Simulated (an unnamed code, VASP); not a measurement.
# OsCl2 (1T OsCl2 monolayer): VASP beside the unnamed code

One calculation is typed for both programs; each brings its own data sets. How far apart do they land? Of the first pair: The structure shown is the start of the unnamed-code relaxation below; VASP solves that cell, so the two are compared at the walk's first step.

Calculated with the unnamed code; plane waves, with VASP 6.6.1 beside it; PBE.

**1. The structure**

The cell holds 3 atoms: 1 Os and 2 Cl. Its edges and angles: a = 3.375 Å, b = 3.375 Å, c = 15.840 Å, α = 90.0°, β = 90.0°, γ = 120.0°. As first built, before any earlier steps moved the atoms or strained the cell (in the runner's words): own sheet built from covalent radii; start for a relaxation. Vacuum lies along c.

**2. The unnamed code: relaxation, PBE**

The unnamed code runs on its default PAW (the set named soft_2) files.

The two programs are compared at the cell with which this relaxation starts, whose forces are those of its first step.

File input.yaml:

```yaml
crystal:
  lattice:
    - [3.37512, 0.0, 0.0]
    - [-1.68756, 2.92294, 0.0]
    - [0.0, 0.0, 15.84]
  atoms:
    - { symbol: Os, position: [0.0, 0.0, 0.5], spin: 2.0 }
    - { symbol: Cl, position: [0.33333333, 0.66666667, 0.58961115] }
    - { symbol: Cl, position: [0.66666667, 0.33333333, 0.41038885] }
magnetization:
  spin_polarized: true
kpoints:
  mp_grid: { grid: [6, 6, 1] }
scf:
  occupations: { method: fermi_dirac, width: 0.05 }
  max_iter: 100
hamiltonian:
  xc: pbe
relax:
  adjacent_minimum: "off"
  f_tol: 0.05
  max_steps: 40
  cell: { fix: [c, alpha, beta] }
```

The run is started by

```bash
> dft run input.yaml --threads 4 --pin off --max-ram 10240MiB --backend cpu --events-out ev --progress --plain --runs-dir out
```

Numbers of over 12 decimals in the logs are rounded to 6 here.

The program printed:

```text
Engine: dft, aarch64-unknown-linux-gnu
Pseudopotentials: kind: paw
Pseudopotential: Os, paw, valence charge 16, recommended cutoff 420 eV (normal), Os.paw
Pseudopotential: Cl, paw, valence charge 7, recommended cutoff 420 eV (normal), Cl.paw
Functional definition: PBE
  parameter kappa = 0.804
  parameter beta = 0.066725
  exchange = pbe_x(kappa = kappa, mu = beta*pi^2/3)
  correlation = pbe_c(beta = beta)
Crystal: 3 atoms, lattice volume = 156.266 Å³
Basis set: ecut = 420 eV, 3065 PW (Γ), exchange–correlation on 48×48×216 points (8 copies of the dense FFT grid, shifted against one another)
Bands: 20, of which v1, the nominal top of the filled ones, is band 15 counted from 1 (14 counted from 0)
Symmetry: 12 space group operations
Space group: P-3m1 (ITA 164), of the structure as read, at distance tolerance 5.4e-5 Å
Magnetic group: BNS 164.85 (UNI 1315), of the structure as read, at distance tolerance 5.4e-5 Å
k-points: 7 of 36
Non-local potential: Os, projectors of the file, l = 0: 3, l = 1: 2, l = 2: 2, l = 3: 1
Non-local potential: Cl, projectors of the file, l = 0: 2, l = 1: 2, l = 2: 2
PAW form: soft (Blöchl's): semilocal exchange-correlation on the pseudo side does not see the compensation charge
PAW one-centre angular grid: Os, 590 points (default); XC on 64 Gauss nodes
PAW one-centre angular grid: Cl, 110 points (default); XC on 64 Gauss nodes
Initial density: superposition of atomic densities (neutral atoms: chi_scale 0, normalization atom)
Starting moments: Σ|m| = 2 μB on 1 of 3 sites
Initial wavefunctions: pseudopotential atomic-orbital guess
Functional: x = pbe(κ = 0.804, μ = 0.219515), c = pbe(β = 0.066725)
iter 1 solved again at ethr=1.69e-3 eV; its pass at ethr=3.10e-3 eV (dr2=5.07e-1 eV) is discarded
SCF iter   1: F=—  HF=-13540.729861 eV  |F-HF|=—  |Δ(HF+E_count)|=         —  Δρ=1.88e-2 (↑1.45e-2 ↓1.88e-2)  dr2=5.10e-1  dr2_m=7.99e-2  M=1.395 μB ∫|m|=1.426 μB  β_m=0.30  ethr=1.69e-3  ⟨swp⟩=1.0  Hψ=2186  notcnv=0
Mixer restart at iter 1: flushing history
preconditioner: auto → LDOS  [metal: Δε(μ)=0.062 eV  Ē_g=10.678 eV  σ=0.050 eV  W_gap=0.30  n_scr=10 (ndim 8)  ℏωp=13.9 eV  f_vac=0.617  D(μ)=4.13/eV (n_scr^D=28)]
spin=Collinear: LDOS preconditioning applied to the charge; magnetization (m = ρ↑ − ρ↓) channel mixes plain (no charge-response kernel on spin).
SCF iter   2: F=—  HF=-13541.325512 eV  |F-HF|=—  |Δ(HF+E_count)|=   5.96e-1  Δρ=1.41e-2 (↑1.19e-2 ↓1.41e-2)  dr2=2.12e-1  dr2_m=7.29e-2  M=1.245 μB ∫|m|=1.288 μB  β_m=0.60  ethr=1.69e-3  ⟨swp⟩=2.0  Hψ=382  notcnv=0
SCF iter   3: F=—  HF=-13542.597487 eV  |F-HF|=—  |Δ(HF+E_count)|=         —  Δρ=1.95e-2 (↑1.95e-2 ↓1.75e-2)  dr2=1.09e-1  dr2_m=4.04e-1  M=0.002 μB ∫|m|=0.131 μB  β_m=1.00  ethr=7.06e-4  ⟨swp⟩=2.9  Hψ=597  notcnv=0  defer=2  κ⁻¹=1.0e0(r=1)
SCF iter   4: F=—  HF=-13542.478576 eV  |F-HF|=—  |Δ(HF+E_count)|=   1.19e-1  Δρ=2.89e-3 (↑2.89e-3 ↓2.82e-3)  dr2=7.00e-2  dr2_m=9.03e-4  M=0.000 μB ∫|m|=0.023 μB  β_m=0.60  ethr=1.67e-4  ⟨swp⟩=2.7  Hψ=584  notcnv=0  defer=2
SCF iter   5: F=—  HF=-13542.459477 eV  |F-HF|=—  |Δ(HF+E_count)|=   1.91e-2  Δρ=1.83e-3 (↑1.57e-3 ↓1.83e-3)  dr2=3.90e-3  dr2_m=1.40e-3  M=-0.000 μB ∫|m|=0.015 μB  β_m=0.59  ethr=1.67e-4  ⟨swp⟩=2.4  Hψ=637  notcnv=0
SCF iter   6: F=—  HF=-13542.462674 eV  |F-HF|=—  |Δ(HF+E_count)|=   3.20e-3  Δρ=4.75e-4 (↑3.82e-4 ↓4.75e-4)  dr2=3.36e-4  dr2_m=1.04e-4  M=0.000 μB ∫|m|=0.009 μB  β_m=0.60  ethr=1.30e-5  ⟨swp⟩=2.0  Hψ=462  notcnv=0
SCF iter   7: F=—  HF=-13542.462784 eV  |F-HF|=—  |Δ(HF+E_count)|=   1.10e-4  Δρ=1.68e-4 (↑1.29e-4 ↓1.68e-4)  dr2=2.29e-5  dr2_m=2.58e-5  M=0.000 μB ∫|m|=0.004 μB  β_m=0.64  ethr=1.12e-6  ⟨swp⟩=2.1  Hψ=458  notcnv=0
SCF iter   8: F=—  HF=-13542.462832 eV  |F-HF|=—  |Δ(HF+E_count)|=   4.84e-5  Δρ=7.07e-5 (↑5.92e-5 ↓7.07e-5)  dr2=1.70e-6  dr2_m=5.55e-6  M=0.000 μB ∫|m|=0.003 μB  β_m=0.80  ethr=7.62e-8  ⟨swp⟩=2.3  Hψ=507  notcnv=0
[...]
preconditioner: auto → none  [insulator: Δε(μ)=1.526 eV  Ē_g=10.525 eV  σ=0.050 eV  W_gap=1.00  n_scr=16 (ndim 8)  ℏωp=12.9 eV  f_vac=0.659  D(μ)=0.00/eV (n_scr^D=0)  ε∞_Penn≈2.5]
[...]
the starting moments were not kept: the SCF closed with an absolute magnetisation of 3.3e-6 μB, where they sum to 2 μB in size (1 site). That is at most 0.1 of that sum. Measured as dr2_m measures the in/out step, that magnetisation stands 1.9e-12 eV from none, at or under the dr2_threshold of 1.9e-7 eV: it is no larger than a step whose dr2_m would equal this threshold.
SCF 5 converged in 7 iterations: F = -13542.984039 eV  dr2 = 4.01e-10
relax step   5: F+E_penalty+E_count = -13542.98403863 eV  Δ(F+E_penalty+E_count) = -2.900e-4 eV  max|allowed force component| = 5.377e-3 eV/Å  Δτ_max = 0.0056 Å  P = -0.018 GPa  Ω = 182.913 Å³  energy of the carried Pulay correction = -1.367e-3 eV  fix = [c, alpha, beta]  reactions: c -0.018 GPa  (7 SCF iters, dr2 threshold 1.95e-7 eV, accepted)
Basis set: ecut = 420 eV, 3497 PW (Γ), exchange–correlation on 50×50×216 points (8 copies of the dense FFT grid, shifted against one another)
Initial wavefunctions: pseudopotential atomic-orbital guess (no wavefunctions were taken with the density)
[...]
preconditioner: auto → none  [insulator: Δε(μ)=1.527 eV  Ē_g=10.507 eV  σ=0.050 eV  W_gap=1.00  n_scr=16 (ndim 8)  ℏωp=12.9 eV  f_vac=0.659  D(μ)=0.00/eV (n_scr^D=0)  ε∞_Penn≈2.5]
SCF iter   2: F=—  HF=-13542.986553 eV  |F-HF|=—  |Δ(HF+E_count)|=   3.06e-3  Δρ=9.73e-5 (↑9.72e-5 ↓9.73e-5)  dr2=6.91e-5  dr2_m=2.54e-12  M=0.000 μB ∫|m|=0.000 μB  β_m=0.32  ethr=1.96e-7  ⟨swp⟩=2.0  Hψ=546  notcnv=0
SCF iter   3: F=—  HF=-13542.986241 eV  |F-HF|=—  |Δ(HF+E_count)|=   3.12e-4  Δρ=9.12e-5 (↑9.12e-5 ↓9.12e-5)  dr2=3.48e-6  dr2_m=2.97e-12  M=0.000 μB ∫|m|=0.000 μB  β_m=0.66  ethr=1.96e-7  ⟨swp⟩=2.1  Hψ=409  notcnv=0
SCF iter   4: F=—  HF=-13542.987194 eV  |F-HF|=—  |Δ(HF+E_count)|=   9.53e-4  Δρ=1.47e-5 (↑1.47e-5 ↓1.47e-5)  dr2=2.09e-6  dr2_m=3.13e-13  M=0.000 μB ∫|m|=0.000 μB  β_m=0.66  ethr=1.16e-8  ⟨swp⟩=3.9  Hψ=690  notcnv=0
SCF iter   5: F=—  HF=-13542.987223 eV  |F-HF|=—  |Δ(HF+E_count)|=   2.90e-5  Δρ=7.07e-6 (↑7.07e-6 ↓7.07e-6)  dr2=4.06e-7  dr2_m=8.94e-14  M=0.000 μB ∫|m|=0.000 μB  β_m=0.75  ethr=6.96e-9  ⟨swp⟩=2.0  Hψ=398  notcnv=0
SCF iter   6: F=—  HF=-13542.987228 eV  |F-HF|=—  |Δ(HF+E_count)|=   4.88e-6  Δρ=8.75e-7 (↑8.75e-7 ↓8.75e-7)  dr2=3.53e-9  dr2_m=1.70e-14  M=0.000 μB ∫|m|=0.000 μB  β_m=0.76  ethr=1.35e-9  ⟨swp⟩=3.7  Hψ=586  notcnv=0
SCF iter   7: F=—  HF=-13542.987228 eV  |F-HF|=—  |Δ(HF+E_count)|=   2.31e-7  Δρ=3.00e-7 (↑3.00e-7 ↓3.00e-7)  dr2=7.92e-10  dr2_m=1.62e-14  M=-0.000 μB ∫|m|=0.000 μB  β_m=0.81  ethr=1.18e-11  ⟨swp⟩=2.4  Hψ=496  notcnv=0
SCF iter   8: F=—  HF=-13542.987221 eV  |F-HF|=—  |Δ(HF+E_count)|=   7.14e-6  Δρ=1.28e-7 (↑1.27e-7 ↓1.28e-7)  dr2=1.43e-10  dr2_m=2.27e-16  M=-0.000 μB ∫|m|=0.000 μB  β_m=0.67  ethr=2.64e-12  ⟨swp⟩=4.0  Hψ=718  notcnv=0
SCF iter   9: F=—  HF=-13542.987221 eV  |F-HF|=—  |Δ(HF+E_count)|=  8.35e-10  Δρ=9.32e-8 (↑9.32e-8 ↓9.32e-8)  dr2=6.98e-11  dr2_m=5.51e-16  M=0.000 μB ∫|m|=0.000 μB  β_m=0.83  ethr=1.00e-12  ⟨swp⟩=1.4  Hψ=308  notcnv=0
SCF iter  10: F=—  HF=-13542.987221 eV  |F-HF|=—  |Δ(HF+E_count)|=  9.28e-11  Δρ=8.54e-8 (↑8.54e-8 ↓8.54e-8)  dr2=7.00e-11  dr2_m=1.42e-16  M=0.000 μB ∫|m|=0.000 μB  β_m=0.67  ethr=1.00e-12  ⟨swp⟩=2.1  Hψ=422  notcnv=0
SCF iter  11: F=-13542.987221 eV  HF=-13542.987221 eV  |F-HF|=8.00e-11  |Δ(HF+E_count)|=  2.66e-10  Δρ=4.09e-8 (↑4.09e-8 ↓4.09e-8)  dr2=1.63e-11  dr2_m=2.40e-17  M=0.000 μB ∫|m|=0.000 μB  ethr=1.00e-12  ⟨swp⟩=5.0  Hψ=1244  notcnv=0
the starting moments were not kept: the SCF closed with an absolute magnetisation of 9.7e-10 μB, where they sum to 2 μB in size (1 site). That is at most 0.1 of that sum. Measured as dr2_m measures the in/out step, that magnetisation stands 1.2e-19 eV from none, at or under the dr2_threshold of 3.0e-11 eV: it is no larger than a step whose dr2_m would equal this threshold.
SCF 6 converged in 11 iterations: F = -13542.987221 eV  dr2 = 1.63e-11
relax step   6: F+E_penalty+E_count = -13542.98722087 eV  Δ(F+E_penalty+E_count) = -3.182e-3 eV  max|allowed force component| = 4.975e-3 eV/Å  Δτ_max = 0.0000 Å  P = +0.017 GPa  Ω = 182.913 Å³  fix = [c, alpha, beta]  reactions: c -0.010 GPa  stress off target by 3.00e-2 GPa on what of the cell is left free  SCF on the basis re-selected at this cell (its energy is not comparable with the rows above)  (11 SCF iters)
basis re-selected at this cell: Δ(F+E_penalty+E_count) = -3.182e-3 eV, ΔP = +0.034 GPa vs the last step (what re-selecting the basis moved, of the pressure what is left beyond the Pulay correction that the steps carried, after the strain that the cell walked since its last selection, with what the two solves' SCF thresholds leave and, on support functions, any second-order correction that the steps lacked; it is no measure of the basis error at this ecutwfc). The dense FFT grid was sized anew with the basis: this SCF ran on 25×25×108 points, the steps before it on 24×24×108, so part of this shift can come from that change (see relax.cell in the input reference). [rest of the remark cut]
SCF converged after 11 iterations
Magnetization: 0.0000 μB (15.0000 up, 15.0000 down)
Absolute magnetization: 0.0000 μB (∫|ρ↑−ρ↓|, with the PAW one-centre terms)
Spin contamination: 0.0000 ħ² per cell (⟨S²⟩ above its minimum at these occupations)
Per-site moments (μB) at R_I (Å): [(3.9224976695093476e-11, 0.993520), (1.3761242248125194e-10, 0.993520), (1.3761239515187054e-10, 0.993520)]
Free energy (F): -13542.987221 eV
Harris-Foulkes:  -13542.987221 eV  (|F-HF|=8.00e-11)
Internal energy: -13542.987221 eV  (E = F + TS)
E sigma→0 (E₀):  -13542.987221 eV
Entropy (-TS):   -0.000000 eV (-0.000 meV/atom)
Fermi energy:    0.918929 eV
--- Per-component energies (eV) ---
  E_band       = -578.253473
  E_kinetic    = 891.194768
  E_local      = -13529.233183  (includes V_loc(G=0)·N_el)
  E_nonlocal   = 54.764734
  E_hartree    = 6368.344129
  E_xc         = -480.113604
  E_vxc        = -527.030400  (∫ρ·V_xc dr)
  E_paw        = -10331.216171  (= ΣΔE_a)
  E_vpaw       = -204.637442  (= ΣTr[D̂ρ^β])
  E_aug_tail   = 0.000111  (compensation charges beyond the density's cutoff)
  E_ewald      = 3483.271996
  E_smearing   = -0.000000  (= −TS)
  E_closure    = 0.000000  (closes the sum)
  Σ components = -13542.987221   (vs F -13542.987221, Δ=0.00e0)
--- Forces (eV/Å), atoms counted from 1 ---
  atom   1  Os     0.00000000     0.00000000     0.00000000
  atom   2  Cl    -0.00000000    -0.00000000    -0.00497475
  atom   3  Cl     0.00000000     0.00000000     0.00497475
  max |Σ_I F_I| component: 4.63e-18 eV/Å
--- Stress (GPa, compression-positive) ---
        0.029951      -0.000000      -0.000000
       -0.000000       0.029951      -0.000000
       -0.000000      -0.000000      -0.010119
  P = ⅓ Tr σ = 0.0166 GPa (0.166 kbar)
--- Relaxed structure (5 steps of the walk, 5 accepted, 1 SCFs on fresh bases) ---
  F+E_penalty+E_count = -13542.98722087 eV   max|allowed force component| = 4.975e-3 eV/Å   (the final SCF, on the basis selected at the relaxed cell)
  cell:  # Å, volume = 182.9127 Å³
    - [3.651564, 0.0, 0]
    - [-1.825782, 3.162348, 0]
    - [0, 0, 15.84]
  atoms:
    - { symbol: Os, position: [0, 0, 0.5] }
    - { symbol: Cl, position: [0.333333, 0.666667, 0.573525] }
    - { symbol: Cl, position: [0.666667, 0.333333, 0.426475] }
```

Run time: 6.7 s. Hardware: 4 threads of Arm Neoverse V1, shared host; peak memory 0.45 GiB.

In the SCF lines HF is the Harris–Foulkes energy and dr2 the Hartree energy of the density residual, in eV; the loop may stop once dr2 is under the threshold and the program's other checks hold. Hψ counts applications of the Hamiltonian.

(Part 1 of 2 ends here.)

[Lines on the potential files, build, host, timing and source positions are cut from VASP's logs without a mark.]

[Logs are printed without paths, hosts, clocks, repeated set-up lines and the standing remarks that a program may print on its own settings, such as how far it seeks lower states.]

[Hosts, paths, dates, database ids (printed as entryN), source tags and the programs' standing remarks are cut or masked in the printed files.]

[VASP runs that did not converge can be left out without a line of their own.]
